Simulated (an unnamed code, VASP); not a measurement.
# Co5Si22 (CoSi2/Si(111) contact) in two plane-wave programs, part 2 of 3

One calculation is typed for both programs; each brings its own data sets. How far apart do they land? Of the first pair: The structure shown is the start of the unnamed-code relaxation below; VASP solves that cell, so the two are compared at the walk's first step.

VASP 6.6.1 and the unnamed code.

So far: The structure; the unnamed code: relaxation, PBE.

### 3. VASP: single point, PBE, start cell, pair 1

Level of this step: PBE, no spin polarisation; plane waves and PAW (Si, Co) (VASP).

The same cell, functional, mesh and smearing now go to VASP, with its own data sets.

Lines of VASP's logs that name or quote its potential files are left out.

INCAR reads:

```
SYSTEM = Co5Si22
PREC = Accurate
ENCUT = 520
EDIFF = 1E-06
NELM = 120
ISMEAR = -1
SIGMA = 0.05
LREAL = .FALSE.
ALGO = Normal
GGA = PE
NBANDS = 88
LASPH = .TRUE.
LORBIT = 11
LWAVE = .FALSE.
LCHARG = .FALSE.
ISIF = 2
GGA_COMPAT = .FALSE.
KPAR = 4
```

POSCAR reads:

```
Co5Si22
1.0
    3.8402970000      0.0000000000      0.0000000000
   -1.9201480000      3.3257950000      0.0000000000
    0.0000000000      0.0000000000     34.8928300000
Si Co
22 5
Direct
    0.6666662926      0.3333331463      0.0000000000
    0.3333329593      0.6666664796      0.0423493881
    0.9999996259      0.9999998130      0.0876490672
    0.6666662926      0.3333331463      0.1299984553
    0.3333329593      0.6666664796      0.1752981343
    0.9999996259      0.9999998130      0.2176475224
    0.6666662926      0.3333331463      0.2629472015
    0.3333329593      0.6666664796      0.3052965896
    0.9999996259      0.9999998130      0.3505962686
    0.6666662926      0.3333331463      0.3929456567
    0.6666662926      0.3333331463      0.4605813286
    0.3333329593      0.6666664796      0.4830471762
    0.3333329593      0.6666664796      0.5504447475
    0.9999996259      0.9999998130      0.5729106238
    0.9999996259      0.9999998130      0.6403081951
    0.6666662926      0.3333331463      0.6627740427
    0.6666662926      0.3333331463      0.7301716141
    0.3333329593      0.6666664796      0.7526374616
    0.3333329593      0.6666664796      0.8200350330
    0.9999996259      0.9999998130      0.8425009092
    0.9999996259      0.9999998130      0.9098984806
    0.6666662926      0.3333331463      0.9323643282
    0.9999996259      0.9999998130      0.0211746941
    0.3333329593      0.6666664796      0.1088237612
    0.6666662926      0.3333331463      0.1964728284
    0.9999996259      0.9999998130      0.2841218955
    0.3333329593      0.6666664796      0.3717709627
```

KPOINTS reads:

```
Automatic mesh
0
Gamma
10 10 1
0 0 0
```

PAW data sets: Si and Co (PBE family, release 64).

Started as:

```bash
$ mpirun -np 4 vasp_std
```

Numbers of over 12 decimals in the logs are rounded to 6 here.

The log of the run:

```text
[banner, memory and clock lines left out]
running    4 mpi-ranks, on    1 nodes
 distrk:  each k-point on    1 cores,    4 groups
 distr:  one band on    1 cores,    1 groups

 POSCAR found type information on POSCAR SiCo
 POSCAR found :  2 types and      27 ions
|                                                                             |
|               ----> ADVICE to this user running VASP <----                  |
|                                                                             |
|     You have a (more or less) 'large supercell' and for larger cells it     |
|     might be more efficient to use real-space projection operators.         |
|     Therefore, try LREAL= Auto in the INCAR file.                           |
|     Mind: For very accurate calculation, you might also keep the            |
|     reciprocal projection scheme (i.e. LREAL=.FALSE.).                      |
|                                                                             |

 LDA part: xc-table for (Slater+PW92), standard interpolation
 POSCAR, INCAR and KPOINTS ok, starting setup
 FFT: planning ... GRIDC
 FFT: planning ... GRID_SOFT
 FFT: planning ... GRID
 WAVECAR not read
 entering main loop
       N       E                     dE             d eps       ncg     rms          rms(c)
DAV:   1     0.817065651754E+03    0.81707E+03   -0.50478E+04  2464   0.138E+03
DAV:   2    -0.676149368795E+02   -0.88468E+03   -0.84045E+03  2520   0.318E+02
DAV:   3    -0.162851097603E+03   -0.95236E+02   -0.89955E+02  3080   0.115E+02
DAV:   4    -0.167720145653E+03   -0.48690E+01   -0.48067E+01  3216   0.264E+01
DAV:   5    -0.167909761333E+03   -0.18962E+00   -0.18930E+00  3400   0.480E+00    0.331E+01
DAV:   6    -0.187422821167E+03   -0.19513E+02   -0.25686E+02  3592   0.121E+02    0.455E+01
DAV:   7    -0.158802088121E+03    0.28621E+02   -0.12594E+02  3584   0.124E+02    0.120E+01
DAV:   8    -0.185089987588E+03   -0.26288E+02   -0.87358E+01  4104   0.512E+01    0.221E+01
DAV:   9    -0.162191698319E+03    0.22898E+02   -0.17318E+02  4152   0.790E+01    0.205E+01
DAV:  10    -0.167700575102E+03   -0.55089E+01   -0.58714E+01  3728   0.520E+01    0.326E+01
DAV:  11    -0.161138270205E+03    0.65623E+01   -0.57112E+01  3848   0.362E+01    0.136E+01
DAV:  12    -0.159870509469E+03    0.12678E+01   -0.83774E+00  3808   0.239E+01    0.520E+00
DAV:  13    -0.159959444249E+03   -0.88935E-01   -0.70905E-01  3672   0.519E+00    0.446E+00
DAV:  14    -0.159914814543E+03    0.44630E-01   -0.96376E-02  3376   0.243E+00    0.349E+00
[...]
DAV:  21    -0.159828544307E+03    0.14868E-02   -0.75040E-03  3840   0.626E-01    0.408E-01
DAV:  22    -0.159828547776E+03   -0.34687E-05   -0.19088E-03  2872   0.278E-01    0.343E-01
DAV:  23    -0.159828498362E+03    0.49414E-04   -0.77202E-05  3440   0.558E-02    0.333E-01
DAV:  24    -0.159828382089E+03    0.11627E-03   -0.41467E-05  2896   0.209E-02    0.267E-01
DAV:  25    -0.159828123373E+03    0.25872E-03   -0.37585E-04  2880   0.602E-02    0.120E-01
DAV:  26    -0.159828109218E+03    0.14155E-04   -0.91246E-05  3792   0.616E-02    0.940E-02
DAV:  27    -0.159828116418E+03   -0.71996E-05   -0.41050E-05  2976   0.244E-02    0.890E-02
DAV:  28    -0.159828116454E+03   -0.36172E-07   -0.34560E-06  2320   0.853E-03
   1 F= -.15982812E+03 E0= -.15979437E+03  d E =-.674915E-01
```

From OUTCAR (step 3):

```text
ion  position               nearest neighbor table
   1  0.667  0.333  0.000-  23 2.34  23 2.34  23 2.34  22 2.36   2 2.66   2 2.66   2 2.66
   2  0.333  0.667  0.042-  24 2.32  23 2.34  23 2.34  23 2.34   1 2.66   1 2.66   1 2.66   3 2.72
                             3 2.72   3 2.72
   3  1.000  1.000  0.088-  23 2.32  24 2.34  24 2.34  24 2.34   4 2.66   4 2.66   4 2.66   2 2.72
                             2 2.72   2 2.72
   4  0.667  0.333  0.130-  25 2.32  24 2.34  24 2.34  24 2.34   3 2.66   3 2.66   3 2.66   5 2.72
                             5 2.72   5 2.72
   5  0.333  0.667  0.175-  24 2.32  25 2.34  25 2.34  25 2.34   6 2.66   6 2.66   6 2.66   4 2.72
                             4 2.72   4 2.72
   6  1.000  1.000  0.218-  26 2.32  25 2.34  25 2.34  25 2.34   5 2.66   5 2.66   5 2.66   7 2.72
                             7 2.72   7 2.72
   7  0.667  0.333  0.263-  25 2.32  26 2.34  26 2.34  26 2.34   8 2.66   8 2.66   8 2.66   6 2.72
                             6 2.72   6 2.72
   8  0.333  0.667  0.305-  27 2.32  26 2.34  26 2.34  26 2.34   7 2.66   7 2.66   7 2.66   9 2.72
                             9 2.72   9 2.72
   9  1.000  1.000  0.351-  26 2.32  27 2.34  27 2.34  27 2.34  10 2.66  10 2.66  10 2.66   8 2.72
                             8 2.72   8 2.72
  10  0.667  0.333  0.393-  27 2.34  27 2.34  27 2.34  11 2.36   9 2.66   9 2.66   9 2.66
  11  0.667  0.333  0.461-  12 2.35  12 2.35  12 2.35  10 2.36
  12  0.333  0.667  0.483-  11 2.35  13 2.35  11 2.35  11 2.35
  13  0.333  0.667  0.550-  12 2.35  14 2.35  14 2.35  14 2.35
  14  1.000  1.000  0.573-  15 2.35  13 2.35  13 2.35  13 2.35
  15  1.000  1.000  0.640-  16 2.35  14 2.35  16 2.35  16 2.35
  16  0.667  0.333  0.663-  15 2.35  17 2.35  15 2.35  15 2.35
  17  0.667  0.333  0.730-  18 2.35  16 2.35  18 2.35  18 2.35
  18  0.333  0.667  0.753-  17 2.35  19 2.35  17 2.35  17 2.35
  19  0.333  0.667  0.820-  18 2.35  20 2.35  20 2.35  20 2.35
  20  1.000  1.000  0.843-  21 2.35  19 2.35  19 2.35  19 2.35
  21  1.000  1.000  0.910-  22 2.35  20 2.35  22 2.35  22 2.35
  22  0.667  0.333  0.932-  21 2.35  21 2.35  21 2.35   1 2.36
  23  1.000  1.000  0.021-   3 2.32   2 2.34   1 2.34   2 2.34   1 2.34   2 2.34   1 2.34
  24  0.333  0.667  0.109-   2 2.32   5 2.32   3 2.34   4 2.34   3 2.34   4 2.34   3 2.34   4 2.34

  LATTYP: Found a hexagonal cell.
 ALAT       =     3.8402970000
 C/A-ratio  =     9.0859717360

 Subroutine GETGRP returns: Found 12 space group operations
 (whereof  6 operations were pure point group operations)

The static configuration has the point symmetry C_3v.
 The point group associated with its full space group is D_3d.

 Found     14 irreducible k-points:

   k-points           NKPTS =     14   k-points in BZ     NKDIM =     14   number of bands    NBANDS=     88

   dimension x,y,z NGX =    30 NGY =   30 NGZ =  270
   dimension x,y,z NGXF=    60 NGYF=   60 NGZF=  540

   ENCUT  =  520.0 eV  38.22 Ry    6.18 a.u.   7.14  7.14 64.88*2*pi/ulx,y,z

   NELECT =     133.0000    total number of electrons

 k-points in reciprocal lattice and weights: Automatic mesh
   0.00000000  0.00000000  0.00000000       0.010
   0.10000000  0.00000000  0.00000000       0.060
   0.20000000  0.00000000  0.00000000       0.060
   0.30000000  0.00000000  0.00000000       0.060
   0.40000000  0.00000000  0.00000000       0.060
   0.50000000  0.00000000  0.00000000       0.030
   0.10000000  0.10000000  0.00000000       0.060
   0.20000000  0.10000000  0.00000000       0.120
   0.30000000  0.10000000  0.00000000       0.120
[...]
0.40000000  0.20000000  0.00000000       0.060
   0.30000000  0.30000000  0.00000000       0.060

 average (electrostatic) potential at core
       1 -81.8740       2 -82.2199       3 -82.2351       4 -82.1899       5 -82.2034
       6 -82.2034       7 -82.1899       8 -82.2352       9 -82.2199      10 -81.8741
      11 -81.8294      12 -81.7860      13 -81.7369      14 -81.7313      15 -81.7195
      16 -81.7137      17 -81.7137      18 -81.7195      19 -81.7313      20 -81.7369
      21 -81.7860      22 -81.8294      23 -80.6887      24 -81.0215      25 -80.9711
      26 -81.0215      27 -80.6887

 E-fermi :   7.3889

 k-point     1 :       0.0000    0.0000    0.0000
  band No.  band energies     occupation
    ...
     55       7.0601      1.99722
     56       7.2450      1.89361
     57       7.2450      1.89361
     58       7.2462      1.89104
     59       7.2462      1.89104
     60       7.7376      0.00187
     61       7.9550      0.00002
     62       7.9550      0.00002
     63       8.2167      0.00000
     64       8.6003      0.00000
    ...

 k-point     2 :       0.1000    0.0000    0.0000
  band No.  band energies     occupation
    ...
     56       6.8806      1.99992
     57       6.9181      1.99984
     58       7.0468      1.99787
     59       7.1241      1.99003
     60       7.4128      0.76568
     61       7.6906      0.00479
     62       7.7089      0.00332
     63       7.9190      0.00005
     64       8.2338      0.00000
     65       8.4019      0.00000
    ...

 k-point     3 :       0.2000    0.0000    0.0000
  band No.  band energies     occupation
    ...
     59       6.7625      1.99999
     60       6.8747      1.99993
     61       7.0104      1.99897
     62       7.1876      1.96494
     63       7.3534      1.34128
     64       7.5219      0.13075
     65       7.6429      0.01237
     66       7.7408      0.00176
     67       8.3148      0.00000
     68       8.4451      0.00000
    ...

  Total       -1.0638969     -1.0638970     -0.1167672     -0.0000002     -0.0000000     -0.0000000
  in kB       -3.8248431     -3.8248437     -0.4197929     -0.0000006     -0.0000000     -0.0000000
  external PRESSURE =      -2.6898266 kB  Pullay stress =       0.0000000 kB

  energy-cutoff  :      520.00
  volume of cell :      445.65
      direct lattice vectors                 reciprocal lattice vectors
     3.840297000  0.000000000  0.000000000     0.260396527  0.150339955  0.000000000
    -1.920148000  3.325795000  0.000000000     0.000000000  0.300679988  0.000000000
     0.000000000  0.000000000 34.892830000     0.000000000  0.000000000  0.028659183

 POSITION                                       TOTAL-FORCE (eV/Angst)
 -----------------------------------------------------------------------------------
      1.92015      1.10860      0.00000         0.000000      0.000000      0.730795
     -0.00000      2.21720      1.47769        -0.000000     -0.000000     -0.684942
      1.92015      3.32579      3.05832         0.000000     -0.000000     -0.124845
      1.92015      1.10860      4.53601        -0.000000     -0.000000      0.125982
     -0.00000      2.21720      6.11665        -0.000000      0.000000     -0.004607
      1.92015      3.32579      7.59434         0.000000      0.000000      0.004607
      1.92015      1.10860      9.17497         0.000000      0.000000     -0.125982
     -0.00000      2.21720     10.65266        -0.000000      0.000000      0.124845
      1.92015      3.32579     12.23330         0.000000      0.000000      0.684942
      1.92015      1.10860     13.71099        -0.000000      0.000000     -0.730795
      1.92015      1.10860     16.07099         0.000000     -0.000000      0.030721
     -0.00000      2.21720     16.85488         0.000000      0.000000     -0.074387
     -0.00000      2.21720     19.20657        -0.000000      0.000000      0.042174
      1.92015      3.32579     19.99047         0.000000      0.000000      0.002648
      1.92015      3.32579     22.34216        -0.000000      0.000000      0.002145
      1.92015      1.10860     23.12606        -0.000000      0.000000     -0.002050
      1.92015      1.10860     25.47775        -0.000000     -0.000000      0.002050
     -0.00000      2.21720     26.26165         0.000000     -0.000000     -0.002145
     -0.00000      2.21720     28.61334        -0.000000      0.000000     -0.002648
      1.92015      3.32579     29.39724         0.000000      0.000000     -0.042174
      1.92015      3.32579     31.74893        -0.000000      0.000000      0.074387
      1.92015      1.10860     32.53283        -0.000000      0.000000     -0.030721
      1.92015      3.32579      0.73885         0.000000      0.000000      0.481788
     -0.00000      2.21720      3.79717         0.000000     -0.000000     -0.341253
      1.92015      1.10860      6.85549         0.000000      0.000000      0.000000
      1.92015      3.32579      9.91382        -0.000000      0.000000      0.341253
     -0.00000      2.21720     12.97214        -0.000000      0.000000     -0.481788
 -----------------------------------------------------------------------------------
    total drift:                                0.000737      0.000425      0.000208

  FREE ENERGIE OF THE ION-ELECTRON SYSTEM (eV)
  ---------------------------------------------------
  free  energy   TOTEN  =      -159.8281164542 eV

  energy  without entropy=     -159.7606249420  energy(sigma->0) =     -159.79437070

 total charge
# of ion       s       p       d       tot
------------------------------------------
    1        0.750   0.870   0.000   1.620
    2        0.728   0.848   0.000   1.576
    3        0.721   0.856   0.000   1.577
    4        0.718   0.864   0.000   1.582
    5        0.717   0.862   0.000   1.579
    6        0.717   0.862   0.000   1.579
    7        0.718   0.864   0.000   1.582
    8        0.721   0.856   0.000   1.577
    9        0.728   0.848   0.000   1.576
   10        0.750   0.870   0.000   1.620
   11        0.762   0.921   0.000   1.683
   12        0.756   0.931   0.000   1.687
   13        0.753   0.939   0.000   1.692
   14        0.752   0.940   0.000   1.692
   15        0.751   0.940   0.000   1.692
   16        0.751   0.941   0.000   1.692
   17        0.751   0.941   0.000   1.692
   18        0.751   0.940   0.000   1.692
   19        0.752   0.940   0.000   1.692
   20        0.753   0.939   0.000   1.692
   21        0.756   0.931   0.000   1.687
   22        0.762   0.921   0.000   1.683
   23        0.518   0.581   7.572   8.671
   24        0.532   0.699   7.574   8.804
   25        0.530   0.706   7.576   8.812
   26        0.532   0.699   7.574   8.804
   27        0.518   0.581   7.572   8.671
--------------------------------------------------
tot         18.945  23.089  37.867  79.901

[... 3 further parts left out ...]
```

This run has no spin polarisation, so a moment on Co, if there is one, isn't seen. Its electron count is odd, so without a moment it is a metal by construction.

### 4. Differences

Known differences besides the potentials themselves: the data sets hold 173 valence electrons in the unnamed code (on its default PAW (the set named soft_2) files) and 133 in VASP; the cutoff is 420 eV in the unnamed code and 520 eV in VASP. Total energies have different zeros and are not compared.

Forces on 9 of the 27 atoms, those with the largest forces and the largest differences (eV/Å; atoms numbered as in POSCAR):

| atom | unnamed code x, y, z | VASP x, y, z |
| --- | --- | --- |
| Si1 | 0.000, 0.000, 0.727 | 0.000, 0.000, 0.731 |
| Si2 | 0.000, 0.000, -0.674 | 0.000, 0.000, -0.685 |
| Si3 | 0.000, 0.000, -0.136 | 0.000, 0.000, -0.125 |
| Si8 | 0.000, 0.000, 0.136 | 0.000, 0.000, 0.125 |
| Si9 | 0.000, 0.000, 0.674 | 0.000, 0.000, 0.685 |
| Si10 | 0.000, 0.000, -0.727 | 0.000, 0.000, -0.731 |
| Co23 | 0.000, 0.000, 0.491 | 0.000, 0.000, 0.482 |
| Co24 | 0.000, 0.000, -0.342 | 0.000, 0.000, -0.341 |
| Co27 | 0.000, 0.000, -0.491 | 0.000, 0.000, -0.482 |

The forces differ by 3.1 meV/Å r.m.s., which is 1.7 % of the r.m.s. force of 0.185 eV/Å (both taken over all components). VASP's last cycles still show a density residual of 9e-03, so its state may not be settled.

### 5. The unnamed code: relaxation, PBE

This run makes the geometry at which the two programs are then compared. The cell compared in this pair holds 443.70 Å³, against 445.65 Å³ for the pair before.

The structure compared here is the end of the unnamed-code relaxation.

This is the run of step 2 again, met here at its other cell.

(Continued in part 3 of 3.)

[Lines on the potential files, build, host, timing and source positions are cut from VASP's logs without a mark.]

[Logs are printed without paths, hosts, clocks, repeated set-up lines and the standing remarks that a program may print on its own settings, such as how far it seeks lower states.]

[Hosts, paths, dates, database ids (printed as entryN), source tags and the programs' standing remarks are cut or masked in the printed files.]

[VASP runs that did not converge can be left out without a line of their own.]
